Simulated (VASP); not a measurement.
Method: r2SCAN meta-GGA, VASP's PBE PAW potentials (set 64) (plane waves; VASP 6.6.1).

Gaps are without spin-orbit coupling.

### Question
Order these relaxed crystals by band gap, smallest first: CuCl, F-43m (216); BaF2, Fm-3m (225); SnS2, P-3m1 (164); GeO2, P4_2/mnm (136).

### Answer
CuCl, F-43m (216) (0.96 eV), SnS2, P-3m1 (164) (1.92 eV), GeO2, P4_2/mnm (136) (2.40 eV), BaF2, Fm-3m (225) (7.27 eV)
